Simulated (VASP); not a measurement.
OSZICAR of a VASP run on FeO (space group Fm-3m):

### OSZICAR
```
       N       E                     dE             d eps       ncg     rms          rms(c)
DAV:   1     0.234185716729E+03    0.23419E+03   -0.11856E+04  6152   0.151E+03
DAV:   2     0.965912559405E+01   -0.22453E+03   -0.21859E+03  6142   0.370E+02
DAV:   3    -0.297932680853E+02   -0.39452E+02   -0.38280E+02  9040   0.163E+02
DAV:   4    -0.315205159923E+02   -0.17272E+01   -0.16752E+01  8636   0.361E+01
DAV:   5    -0.315596869507E+02   -0.39171E-01   -0.38766E-01  8446   0.461E+00    0.228E+01
DAV:   6    -0.264226171801E+02    0.51371E+01   -0.85147E+01 11026   0.140E+02    0.319E+01
DAV:   7    -0.263296011667E+02    0.93016E-01   -0.71515E+00  8132   0.489E+01    0.152E+01
DAV:   8    -0.263438614589E+02   -0.14260E-01   -0.22857E+00  9930   0.199E+01    0.928E+00
DAV:   9    -0.264383719084E+02   -0.94510E-01   -0.43318E-01  9558   0.958E+00    0.106E+00
DAV:  10    -0.264612202240E+02   -0.22848E-01   -0.11228E-01 10370   0.652E+00    0.479E-01
DAV:  11    -0.264729954039E+02   -0.11775E-01   -0.17867E-02  9560   0.212E+00    0.295E-01
DAV:  12    -0.264766331662E+02   -0.36378E-02   -0.53132E-03  9540   0.130E+00    0.174E-01
DAV:  13    -0.264788979247E+02   -0.22648E-02   -0.72262E-03  9154   0.905E-01    0.844E-02
DAV:  14    -0.264791545174E+02   -0.25659E-03   -0.81581E-04  8880   0.337E-01    0.570E-02
DAV:  15    -0.264792126013E+02   -0.58084E-04   -0.10259E-04  8146   0.981E-02    0.226E-02
DAV:  16    -0.264792364693E+02   -0.23868E-04   -0.48679E-05  9378   0.664E-02    0.986E-03
DAV:  17    -0.264792388987E+02   -0.24294E-05   -0.70788E-06  6830   0.278E-02    0.505E-03
DAV:  18    -0.264792401645E+02   -0.12658E-05   -0.68763E-06  5908   0.307E-02    0.334E-03
DAV:  19    -0.264792402987E+02   -0.13419E-06   -0.99172E-07  4458   0.111E-02
   1 F= -.26479240E+02 E0= -.26476327E+02  d E =-.582698E-02  mag=    -0.0000
```

Which electronic solver shows in the log?

It is blocked Davidson (ALGO = Normal, or the opening steps of other solvers). The INCAR had ALGO = Normal.

How was spin treated?

Collinear spin (ISPIN = 2): the summary line carries one mag value, 0.00 μB in the cell. That is the net moment of an antiferromagnetic state: the two Fe sites carry 3.79 and -3.79 μB, which cancel.

Can the final energy be trusted as converged?

The calculation finished and met its thresholds. It stopped with EDIFF = 1E-6, NELM = 100 (PBEsol GGA + U (Dudarev), plane waves, VASP's PBE PAW potentials (set 64)).

The structure is a typed FeO crystal. The cell was not relaxed at this level. The run is one of a series of settings (GGA = PS against the base run), some of them coarse on purpose. This run ended without a gap, and a gapless solution with U can be a metastable orbital state.
